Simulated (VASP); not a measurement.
# NaLi: harmonic vibrations of a molecule

NaLi, molecule in box, 2 atoms in the cell. RPBE, harmonic vibrations; PAW potentials Li_sv, Na_pv (PBE set).

## Input

INCAR.step1:
```
SYSTEM = NaLi
PREC = Accurate
ENCUT = 800
EDIFF = 1E-8
ISMEAR = 0
SIGMA = 0.01
ISYM = 0
LREAL = .False.
LASPH = .True.
NELM = 100
ALGO = Normal
LWAVE = .False.
LCHARG = .False.
GGA = RP
IBRION = 2
NSW = 60
ISIF = 2
EDIFFG = -0.002
POTIM = 0.5
```

INCAR.step2, as INCAR.step1 but for:
```
- IBRION = 2
- NSW = 60
- ISIF = 2
- EDIFFG = -0.002
- POTIM = 0.5
+ IBRION = 5
+ NFREE = 4
+ POTIM = 0.015
+ NSW = 1
```

KPOINTS:
```
k-points
0
Gamma
  1 1 1
```

POSCAR.step1:
```
NaLi
1.0
    9.0000000000      0.0000000000      0.0000000000
    0.0000000000      9.0000000000      0.0000000000
    0.0000000000      0.0000000000     12.0000000000
Li Na
1 1
Direct
    0.5014444400      0.5023333300      0.3857500000
    0.5014444400      0.5023333300      0.6199166700
```

Commands (each step's output is kept before the next begins):
```
cat potpaw_PBE.64/Li_sv/POTCAR potpaw_PBE.64/Na_pv/POTCAR > POTCAR
cp INCAR.step1 INCAR
cp POSCAR.step1 POSCAR
mpirun -np 4 vasp_gam > vasp.out
cp CONTCAR POSCAR
cp INCAR.step2 INCAR
mpirun -np 4 vasp_gam > vasp.out
```

## Result

- Vibrations (cm⁻¹; a negative value is imaginary): 235
- Zero-point energy (eV): 0.015
- Translations and rotations, which should read zero (cm⁻¹): -51, -25, -3, 2, 7
- Vibrational entropy at 298 K (meV/K): 0.080
- Displaced cells: 24
- Ionic steps, all stages: 31
- Electronic steps, all stages: 368

VASP 6.6.1 took 936 s on 4 cores (Intel Xeon Platinum 8259CL @ 2.50GHz (Skylake/Cascade Lake)), a shared host.
